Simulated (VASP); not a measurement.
Here is the system:

```xyz
3
Lattice="1.9055 -3.3004 0.0000 1.9055 3.3004 0.0000 0.0000 0.0000 6.3777" Properties=species:S:1:pos:R:3 pbc="T T T"
Zr     0.0000     0.0000     0.0000
Se     1.9055     1.1001     1.5609
Se     1.9055    -1.1001     4.8168
```

Level of theory: r2SCAN meta-GGA, VASP's PBE PAW potentials (set 64) (plane waves; VASP). Run with 400 eV cut-off, 8×8×4 Γ-centred mesh, tetrahedra with Blöchl corrections, potentials Zr_sv Se.

The cores are frozen, which limits the accuracy of field gradients.

Problem. Give the principal components of the electric field gradient (V/Å²) and the asymmetry η at each nucleus.

Solution. 
| atom | Vxx | Vyy | Vzz | η |
|---|---|---|---|---|
| Zr1 | 10.2 | 10.2 | -20.5 | 0.00 |
| Se2 | 1.4 | 1.4 | -2.7 | 0.00 |
| Se3 | 1.4 | 1.4 | -2.7 | 0.00 |

The compound is ZrSe2 in the 1T layered structure. It was relaxed first, which changed the volume by +6 %.
